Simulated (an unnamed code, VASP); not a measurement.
# Cd3SeS2: VASP beside the unnamed code

Wanted: the spread between two codes on one cell, functional and k mesh. The cell is generated by rule, not measured, and may not be a known phase. The cell is taken from a series of runs on this material, whose earlier steps may have relaxed, scaled, displaced or heated it; both programs get it as it stands.

Method: plane waves, with VASP 6.6.1 beside it; PBEsol, in the unnamed code.

The structure was built from a prototype and need not be the compound's stable phase.

## 1. Starting point

It takes space group I-4m2 (No. 119, tetragonal). Conventional cell: a = 4.182 Å, b = 4.182 Å, c = 17.694 Å, α = 90.00°, β = 90.00°, γ = 90.00°. Cd has 2 S at 2.53 Å and 2 Se at 2.62 Å nearest. Nearest to Cd lie 4 S at 2.53 Å. Nearest to S lie 4 Cd at 2.53 Å. Nearest to Se lie 4 Cd at 2.62 Å. Farther neighbours and most contacts between anions are not listed.

## 2. VASP: relaxation of cell and atoms, PBEsol

The relaxed volume is the usual yardstick between codes: in a stiff, nearly cubic crystal its relative difference is about their pressure difference at one cell divided by the bulk modulus.

Lines of VASP's logs that name or quote its potential files are left out.

The input, INCAR:

```
SYSTEM = Cd3SeS2
PREC = Accurate
ENCUT = 500
EDIFF = 1E-07
NELM = 120
ISMEAR = 0
SIGMA = 0.01
LREAL = .FALSE.
ALGO = Normal
GGA = PS
NBANDS = 33
LORBIT = 11
LWAVE = .FALSE.
LCHARG = .FALSE.
ISIF = 3
IBRION = 2
NSW = 80
EDIFFG = -0.005
LASPH = .TRUE.
GGA_COMPAT = .FALSE.
NELMIN = 4
EFERMI = MIDGAP
KPAR = 2
```

The input, POSCAR:

```
Cd3SeS2
1.0
    2.9571600000      2.9571600000      0.0000000000
   -2.9571600000      2.9571600000      0.0000000000
    2.9571600000      0.0000000000      8.8468680000
Cd S Se
3 2 1
Direct
    0.9944195505      0.0055804495      0.0111608990
    0.3333333333      0.6666666667      0.3333333333
    0.6722471161      0.3277528839      0.6555057676
    0.4138171554      0.0861828446      0.1723656892
    0.7528495112      0.7471504888      0.4943009774
    0.0833333333      0.4166666667      0.8333333333
```

The input, KPOINTS:

```
Automatic mesh
0
Gamma
8 8 8
0 0 0
```

The projector-augmented-wave data sets are Cd, S and Se (PBE family, release 64).

Started as:

```console
$ mpirun -np 2 vasp_std
```

Numbers of over 12 decimals in the logs are rounded to 6 here.

The log of the run:

```text
[banner, memory and clock lines left out]
running    2 mpi-ranks, on    1 nodes
 distrk:  each k-point on    1 cores,    2 groups
 distr:  one band on    1 cores,    1 groups

 POSCAR found type information on POSCAR CdS Se
 POSCAR found :  3 types and       6 ions
|                                                                             |
|               ----> ADVICE to this user running VASP <----                  |
|                                                                             |
|     You enforced a specific xc type in the INCAR file but a different       |
|     [... a line on the potential file left out ...]
|     I HOPE YOU KNOW WHAT YOU ARE DOING!                                     |
|                                                                             |

 LDA part: xc-table for (Slater+PW92), standard interpolation
 POSCAR, INCAR and KPOINTS ok, starting setup
 FFT: planning ... GRIDC
 FFT: planning ... GRID_SOFT
 FFT: planning ... GRID
 WAVECAR not read
 entering main loop
       N       E                     dE             d eps       ncg     rms          rms(c)
DAV:   1     0.377612660387E+03    0.37761E+03   -0.25981E+04  3910   0.146E+03
DAV:   2     0.202866976953E+01   -0.37558E+03   -0.36782E+03  4324   0.358E+02
DAV:   3    -0.208868279479E+02   -0.22915E+02   -0.22819E+02  4620   0.876E+01
DAV:   4    -0.211569201677E+02   -0.27009E+00   -0.26982E+00  4492   0.933E+00
DAV:   5    -0.211608474745E+02   -0.39273E-02   -0.39268E-02  4636   0.111E+00    0.126E+01
DAV:   6    -0.198227379964E+02    0.13381E+01   -0.31969E+00  4904   0.166E+01    0.985E+00
DAV:   7    -0.197938529190E+02    0.28885E-01   -0.12002E+00  4276   0.527E+00    0.394E+00
DAV:   8    -0.197784509367E+02    0.15402E-01   -0.19910E-01  4614   0.391E+00    0.659E-01
DAV:   9    -0.197763870358E+02    0.20639E-02   -0.30137E-02  4651   0.184E+00    0.168E-01
DAV:  10    -0.197762701153E+02    0.11692E-03   -0.18317E-03  4469   0.381E-01    0.889E-02
DAV:  11    -0.197763474829E+02   -0.77368E-04   -0.22206E-04  4463   0.885E-02    0.482E-02
DAV:  12    -0.197763886078E+02   -0.41125E-04   -0.61517E-05  4161   0.541E-02    0.134E-02
DAV:  13    -0.197763904379E+02   -0.18301E-05   -0.54142E-06  4558   0.135E-02    0.956E-03
DAV:  14    -0.197763905736E+02   -0.13568E-06   -0.42309E-06  4497   0.114E-02    0.266E-03
DAV:  15    -0.197763908211E+02   -0.24748E-06   -0.12766E-06  4301   0.673E-03    0.287E-03
DAV:  16    -0.197763907220E+02    0.99096E-07   -0.16588E-07  2803   0.323E-03
   1 F= -.19776391E+02 E0= -.19776391E+02  d E =-.197764E+02
 curvature:   0.00 expect dE= 0.000E+00 dE for cont linesearch  0.000E+00
 trial: gam= 0.00000 g(F)=  0.175E-05 g(S)=  0.343E-02 ort = 0.000E+00 (trialstep = 0.100E+01)
 search vector abs. value=  0.343E-02
 bond charge predicted
       N       E                     dE             d eps       ncg     rms          rms(c)
DAV:   1    -0.198189378300E+02   -0.42547E-01   -0.91062E-01  4189   0.875E+00    0.154E+00
DAV:   2    -0.197818991359E+02    0.37039E-01   -0.10027E-01  4146   0.342E+00    0.537E-01
DAV:   3    -0.197781802004E+02    0.37189E-02   -0.10619E-02  4307   0.764E-01    0.469E-01
DAV:   4    -0.197775819908E+02    0.59821E-03   -0.70166E-04  4008   0.163E-01    0.108E-01
DAV:   5    -0.197774455384E+02    0.13645E-03   -0.43610E-04  4684   0.199E-01    0.256E-02
DAV:   6    -0.197774469749E+02   -0.14365E-05   -0.42640E-05  4260   0.481E-02    0.945E-03
DAV:   7    -0.197774471662E+02   -0.19137E-06   -0.22453E-06  4499   0.705E-03    0.674E-03
DAV:   8    -0.197774470738E+02    0.92488E-07   -0.33687E-07  3434   0.303E-03
   2 F= -.19777447E+02 E0= -.19777447E+02  d E =-.105635E-02
 trial-energy change:   -0.001056  1 .order   -0.001059   -0.003430    0.001312
 step:   0.7234(harm=  0.7234)  dis= 0.00015  next Energy=   -19.777631 (dE=-0.124E-02)
 bond charge predicted
       N       E                     dE             d eps       ncg     rms          rms(c)
DAV:   1    -0.197808062584E+02   -0.33591E-02   -0.69453E-02  4199   0.240E+00    0.418E-01
DAV:   2    -0.197779349071E+02    0.28714E-02   -0.78457E-03  4148   0.958E-01    0.144E-01
DAV:   3    -0.197776576820E+02    0.27723E-03   -0.84226E-04  4284   0.212E-01    0.125E-01
DAV:   4    -0.197776284294E+02    0.29253E-04   -0.52506E-05  4003   0.489E-02    0.287E-02
DAV:   5    -0.197776220710E+02    0.63584E-05   -0.35595E-05  4665   0.571E-02    0.824E-03
DAV:   6    -0.197776231234E+02   -0.10524E-05   -0.34532E-06  4298   0.139E-02    0.284E-03
DAV:   7    -0.197776230803E+02    0.43019E-07   -0.15308E-07  2808   0.198E-03
   3 F= -.19777623E+02 E0= -.19777623E+02  d E =-.123236E-02
 curvature:  -0.36 expect dE=-0.180E-05 dE for cont linesearch -0.380E-09
 trial: gam= 0.00090 g(F)=  0.260E-06 g(S)=  0.472E-05 ort = 0.190E-05 (trialstep = 0.945E+00)
 search vector abs. value=  0.499E-05
 reached required accuracy - stopping structural energy minimisation
```

OUTCAR, selected parts (step 2):

```text
ion  position               nearest neighbor table
   1  0.994  0.006  0.011-   4 2.53   4 2.53   6 2.62   6 2.62
   2  0.333  0.667  0.333-   4 2.53   5 2.53   4 2.53   5 2.53
   3  0.672  0.328  0.656-   5 2.53   5 2.53   6 2.62   6 2.62
   4  0.414  0.086  0.172-   2 2.53   2 2.53   1 2.53   1 2.53
   5  0.753  0.747  0.494-   2 2.53   2 2.53   3 2.53   3 2.53
   6  0.083  0.417  0.833-   1 2.62   3 2.62   3 2.62   1 2.62

  LATTYP: Found a body centered tetragonal cell.
 ALAT       =     4.1820557781
 C/A-ratio  =     4.2308703993

 Subroutine GETGRP returns: Found  8 space group operations
 (whereof  4 operations were pure point group operations)

The static configuration has the point symmetry C_2v.
 The point group associated with its full space group is D_2d.

 Found     59 irreducible k-points:

   k-points           NKPTS =     59   k-points in BZ     NKDIM =     59   number of bands    NBANDS=     33

   dimension x,y,z NGX =    30 NGY =   30 NGZ =   70
   dimension x,y,z NGXF=    60 NGYF=   60 NGZF=  140

   ENCUT  =  500.0 eV  36.75 Ry    6.06 a.u.   7.62  7.62 17.01*2*pi/ulx,y,z

   NELECT =      54.0000    total number of electrons

 k-points in reciprocal lattice and weights: Automatic mesh
   0.00000000  0.00000000  0.00000000       0.002
   0.12500000  0.00000000  0.00000000       0.016
   0.25000000  0.00000000  0.00000000       0.016
   0.37500000  0.00000000  0.00000000       0.016
   0.50000000  0.00000000  0.00000000       0.008
   0.12500000  0.12500000  0.00000000       0.008
   0.25000000  0.12500000 -0.00000000       0.031
   0.37500000  0.12500000  0.00000000       0.031
   0.50000000  0.12500000  0.00000000       0.031
[...]
-0.12500000  0.12500000  0.37500000       0.008
   0.00000000  0.00000000  0.50000000       0.002

 average (electrostatic) potential at core
       1 -39.4515       2 -39.4506       3 -39.4515       4 -89.5777       5 -89.5777
       6 -55.9695

 E-fermi :   1.4713

 k-point     1 :       0.0000    0.0000    0.0000
  band No.  band energies     occupation
    ...
     23      -0.2888      2.00000
     24      -0.2888      2.00000
     25       1.0378      2.00000
     26       1.0864      2.00000
     27       1.0864      2.00000
     28       1.8562      0.00000
     29       4.5688      0.00000
     30       4.7126      0.00000
     31       5.0705      0.00000
     32       5.3231      0.00000
    ...

 k-point     2 :       0.1250    0.0000    0.0000
  band No.  band energies     occupation
    ...
     23      -0.4179      2.00000
     24      -0.2009      2.00000
     25       0.2311      2.00000
     26       0.8732      2.00000
     27       1.0399      2.00000
     28       2.6232      0.00000
     29       4.7431      0.00000
     30       4.8948      0.00000
     31       5.4033      0.00000
     32       5.6735      0.00000
    ...

 k-point     3 :       0.2500    0.0000    0.0000
  band No.  band energies     occupation
    ...
     23      -0.4208      2.00000
     24      -0.2493      2.00000
     25      -0.0021      2.00000
     26       0.4270      2.00000
     27       0.9077      2.00000
     28       3.5151      0.00000
     29       4.5928      0.00000
     30       4.9792      0.00000
     31       6.2664      0.00000
     32       6.5515      0.00000
    ...

  Total       -0.0102680     -0.0102680      0.0194033      0.0000000      0.0000000      0.0000000
  in kB       -0.1056270     -0.1056270      0.1996022      0.0000000      0.0000000      0.0000000
  external PRESSURE =      -0.0038839 kB  Pullay stress =       0.0000000 kB

  energy-cutoff  :      500.00
  volume of cell :      155.75
      direct lattice vectors                 reciprocal lattice vectors
     2.963455536  2.963455536  0.000000000     0.168721951  0.168721951 -0.056386626
    -2.963455536  2.963455536  0.000000000    -0.168721951  0.168721951  0.056386626
     2.963455536  0.000000000  8.867350998     0.000000000  0.000000000  0.112773251

 POSITION                                       TOTAL-FORCE (eV/Angst)
 -----------------------------------------------------------------------------------
      2.96346      2.96346      0.09911        -0.000000     -0.000000      0.000260
     -0.00000      2.96346      2.95578         0.000000     -0.000000     -0.000000
      2.96346      2.96346      5.81245         0.000000     -0.000000     -0.000260
      1.48173      1.48173      1.52846        -0.000000      0.000000      0.001620
      1.48173      4.44518      4.38311         0.000000      0.000000     -0.001620
      1.48173      1.48173      7.38946         0.000000     -0.000000     -0.000000
 -----------------------------------------------------------------------------------
    total drift:                               -0.000001     -0.000000     -0.000060

  FREE ENERGIE OF THE ION-ELECTRON SYSTEM (eV)
  ---------------------------------------------------
  free  energy   TOTEN  =       -19.7776230803 eV

  energy  without entropy=      -19.7776230803  energy(sigma->0) =      -19.77762308

 reached required accuracy - stopping structural energy minimisation

 total charge
# of ion       s       p       d       tot
------------------------------------------
    1        0.440   0.324   9.555  10.319
    2        0.430   0.325   9.559  10.314
    3        0.440   0.324   9.555  10.319
    4        1.319   2.367   0.000   3.686
    5        1.319   2.367   0.000   3.686
    6        1.444   2.388   0.023   3.855
--------------------------------------------------
tot          5.393   8.095  28.692  42.179

[... 3 further parts left out ...]
```

(Part 1 of 2 ends here.)

[Lines on the potential files, build, host, timing and source positions are cut from VASP's logs without a mark.]

[Logs are printed without paths, hosts, clocks, repeated set-up lines and the standing remarks that a program may print on its own settings, such as how far it seeks lower states.]

[Hosts, paths, dates, database ids (printed as entryN), source tags and the programs' standing remarks are cut or masked in the printed files.]

[VASP runs that did not converge can be left out without a line of their own.]
